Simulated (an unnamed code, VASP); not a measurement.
# Cross-check of As2S3 (relaxed from arsenic sulfide glass) between VASP and the unnamed code, part 3 of 3

One calculation is typed for both programs; each brings its own data sets. How far apart do they land? Of the first pair: The structure shown is the end of the unnamed-code relaxation below.

VASP 6.6.1 and the unnamed code.

So far. Step 3 (VASP: single point, PBE with D3(BJ), cell relaxed in …): The run ends at a pressure of -0.02 GPa, with forces up to 0.13 eV/Å. Step 6 (VASP: single point, PBEsol, start cell, pair 2): The run ends at a pressure of -1.52 GPa, with forces up to 0.34 eV/Å.

## 9. VASP: single point, PBEsol, cell relaxed in part, pair 3

Level of this step: PBEsol; plane waves and PAW (As, S) (VASP).

The same cell, functional, mesh and smearing now go to VASP, with its own data sets.

INCAR reads:

```
SYSTEM = As2S3
PREC = Accurate
ENCUT = 500
EDIFF = 1E-06
NELM = 120
ISMEAR = -1
SIGMA = 0.05
LREAL = Auto
ALGO = Normal
GGA = PS
NBANDS = 176
LORBIT = 11
LWAVE = .FALSE.
LCHARG = .FALSE.
ISIF = 2
LASPH = .TRUE.
GGA_COMPAT = .FALSE.
EFERMI = MIDGAP
NCORE = 2
```

POSCAR reads:

```
As2S3
1.0
   11.0041230000      0.0000000000      0.0000000000
    0.0000000000     10.7255940000      0.0000000000
    0.0000000000      0.0000000000     10.9841960000
As S
20 30
Direct
    0.2195700000      0.8507800000      0.2003100000
    0.6859200000      0.9684500000      0.3521100000
    0.6021600000      0.2777700000      0.5921400000
    0.1925200000      0.7193300000      0.5453800000
    0.4625100000      0.6066700000      0.5510900000
    0.2159400000      0.2055000000      0.1849100000
    0.0290200000      0.1743500000      0.7892600000
    0.1337300000      0.4673500000      0.9376500000
    0.8136700000      0.5842500000      0.8371900000
    0.4395000000      0.1237100000      0.9829400000
    0.8050700000      0.8987700000      0.7398100000
    0.7051200000      0.5995200000      0.1270800000
    0.1036800000      0.4254700000      0.5394900000
    0.9962100000      0.6602900000      0.9538200000
    0.7145300000      0.2370900000      0.7861400000
    0.6028200000      0.4171700000      0.8684600000
    0.4791100000      0.9396300000      0.7138600000
    0.8458100000      0.9320600000      0.0896500000
    0.1204100000      0.0212700000      0.0870900000
    0.4741300000      0.9083500000      0.4117100000
    0.1804800000      0.2686100000      0.7068500000
    0.5575800000      0.7142500000      0.4008100000
    0.2009000000      0.5501600000      0.6753400000
    0.9393100000      0.8090600000      0.2251600000
    0.8959200000      0.3204700000      0.7259200000
    0.9167400000      0.5895100000      0.1326900000
    0.8016100000      0.7026000000      0.6676900000
    0.4632900000      0.7278800000      0.7299900000
    0.6442100000      0.9252400000      0.1522000000
    0.2185300000      0.4950200000      0.1247500000
    0.9762600000      0.9660000000      0.6268900000
    0.0904600000      0.8376900000      0.7025800000
    0.0700000000      0.6240700000      0.4204800000
    0.6357300000      0.4889800000      0.5767000000
    0.9913500000      0.3243200000      0.0081700000
    0.5643300000      0.9705000000      0.9024700000
    0.0306800000      0.3042200000      0.1904100000
    0.9455000000      0.0145900000      0.2548700000
    0.6671700000      0.1798300000      0.3224400000
    0.2155500000      0.1786600000      0.3910100000
    0.6908800000      0.7095100000      0.9542800000
    0.2753200000      0.3555800000      0.4361700000
    0.4082400000      0.9436500000      0.2189300000
    0.4376600000      0.2865400000      0.8452700000
    0.2595900000      0.0509300000      0.9160700000
    0.2730800000      0.7730900000      0.0143800000
    0.6554600000      0.3998600000      0.0687700000
    0.3554600000      0.6069100000      0.0579900000
    0.6601400000      0.9775800000      0.6143500000
    0.7649000000      0.2442900000      0.4685700000
```

KPOINTS reads:

```
Automatic mesh
0
Gamma
1 1 1
0 0 0
```

The projector-augmented-wave data sets are As and S (PBE family, release 64).

Launch:

```console
$ mpirun -np 8 vasp_gam
```

The program printed:

```text
[banner, memory and clock lines left out]
running    8 mpi-ranks, on    1 nodes
[...]
[... a notice as in an earlier step ...]

 LDA part: xc-table for (Slater+PW92), standard interpolation
 POSCAR, INCAR and KPOINTS ok, starting setup
[...]
entering main loop
       N       E                     dE             d eps       ncg     rms          rms(c)
DAV:   1     0.226190806970E+04    0.22619E+04   -0.12703E+05   352   0.138E+03
DAV:   2     0.520383564709E+02   -0.22099E+04   -0.21068E+04   464   0.254E+02
DAV:   3    -0.226431134739E+03   -0.27847E+03   -0.27410E+03   416   0.939E+01
DAV:   4    -0.238289676481E+03   -0.11859E+02   -0.11762E+02   480   0.207E+01
[...]
DAV:  18    -0.234038621902E+03   -0.11691E-05   -0.61515E-07   256   0.167E-03    0.381E-03
DAV:  19    -0.234038623645E+03   -0.17434E-05   -0.12992E-06   272   0.223E-03    0.229E-03
DAV:  20    -0.234038623738E+03   -0.92865E-07   -0.31314E-07   224   0.100E-03
   1 F= -.23403862E+03 E0= -.23403862E+03  d E =-.181699E-05
```

Parts of OUTCAR (step 9):

```text
  Total        0.9382843      0.5532049      0.7885527      2.3604508     -0.2486054     -0.9878860
  in kB        1.1595780      0.6836779      0.9745323      2.9171614     -0.3072388     -1.2208782
  external PRESSURE =       0.9392627 kB  Pullay stress =       0.0000000 kB

 POSITION                                       TOTAL-FORCE (eV/Angst)
 -----------------------------------------------------------------------------------
      2.41618      9.12512      2.20024        -0.008177     -0.029525      0.056721
      7.54795     10.38720      3.86765         0.056320     -0.006813      0.013011
      6.62624      2.97925      6.50418        -0.068229     -0.012621     -0.029621
      2.11851      7.71524      5.99056         0.051515      0.038680      0.002287
      5.08952      6.50690      6.05328        -0.053049     -0.009520     -0.001872
      2.37623      2.20411      2.03109         0.050618      0.041342      0.000917
      0.31934      1.87001      8.66939        -0.022417     -0.049667      0.025343
      1.47158      5.01261     10.29933         0.013814     -0.009264     -0.015213
      8.95372      6.26643      9.19586        -0.017999     -0.046802     -0.006669
      4.83631      1.32686     10.79681         0.007113      0.002542      0.032314
      8.85909      9.63984      8.12622         0.013631      0.012330      0.047405
      7.75923      6.43021      1.39587        -0.022778      0.007660      0.016072
      1.14091      4.56342      5.92586        -0.034371      0.000141     -0.007695
     10.96242      7.08200     10.47695         0.015260      0.047581      0.010659
[...]
-----------------------------------------------------------------------------------
    total drift:                               -0.029412     -0.004503     -0.001737

  FREE ENERGIE OF THE ION-ELECTRON SYSTEM (eV)
  ---------------------------------------------------
  free  energy   TOTEN  =      -234.0386237378 eV

  energy  without entropy=     -234.0386219209  energy(sigma->0) =     -234.03862283

[... 1 part as in an earlier step ...]

[... 2 further parts left out ...]
[key lines of the parts left out:]
E-fermi :   3.0175
```

The run ends at a pressure of 0.09 GPa, with forces up to 0.11 eV/Å.

## 10. Differences

What differs besides the data sets and the points named for the pairs above, as far as they apply: the data sets hold 480 valence electrons in the unnamed code (on its default PAW (the set named soft_2) files) and 280 in VASP. Total energies have different zeros and are not compared.

The two programs side by side:

```csv
quantity,unnamed code,VASP,difference
pressure (GPa),-0.01,0.09,-0.10
gap on the k mesh (eV),1.456,1.466,-0.011
```

Forces on 7 of the 50 atoms, those with the largest forces and the largest differences (eV/Å; atoms numbered as in POSCAR):

```csv
atom,"unnamed code x, y, z","VASP x, y, z"
S30,"0.005, -0.002, -0.003","0.076, 0.067, -0.007"
S31,"-0.008, -0.008, -0.003","0.061, -0.069, 0.018"
S32,"0.011, 0.006, 0.011","-0.060, 0.077, -0.018"
S35,"-0.003, -0.005, -0.003","-0.001, -0.034, 0.102"
S37,"0.002, -0.001, -0.008","-0.052, 0.018, -0.088"
S39,"0.000, -0.004, 0.003","0.037, 0.055, 0.071"
S50,"0.000, 0.001, -0.012","-0.022, -0.038, -0.100"
```

The forces differ by 36 meV/Å r.m.s., where the r.m.s. force is 0.008 eV/Å in the unnamed code and 0.037 eV/Å in VASP: the atoms lie near their places of rest in the unnamed code, so a percentage would say little (all taken over all components). A gap on the mesh is an upper bound, since the band edges may lie between its points.

## 11. Results

```json
{"r.m.s. force difference (single point, PBE with D3(BJ), cell relaxed in part)": "36 meV/Å", "r.m.s. force difference (single point, PBEsol, start cell, pair 2)": "37 meV/Å", "r.m.s. force difference (single point, PBEsol, cell relaxed in part, pair 3)": "36 meV/Å"}
```

**Reading.** The r.m.s. force difference is 37 meV/Å (single point, PBEsol, start cell, pair 2), beyond the 12 meV/Å picked in this series as the mark of a large difference. The data sets hold unlike numbers of valence electrons (480 in the unnamed code and 280 in VASP), so part of the differences may come from the potentials. What causes the difference of the single point, PBE with D3(BJ), cell relaxed in part pair stays open here. What causes the difference of the single point, PBEsol, start cell, pair 2 pair stays open here. What causes the difference of the single point, PBEsol, cell relaxed in part, pair 3 pair stays open here. 1 further pair of this series is not shown here. How closely two codes agree says nothing of how well the functional describes the real material.

[Lines on the potential files, build, host, timing and source positions are cut from VASP's logs without a mark.]

[Logs are printed without paths, hosts, clocks, repeated set-up lines and the standing remarks that a program may print on its own settings, such as how far it seeks lower states.]

[Hosts, paths, dates, database ids (printed as entryN), source tags and the programs' standing remarks are cut or masked in the printed files.]

[VASP runs that did not converge can be left out without a line of their own.]
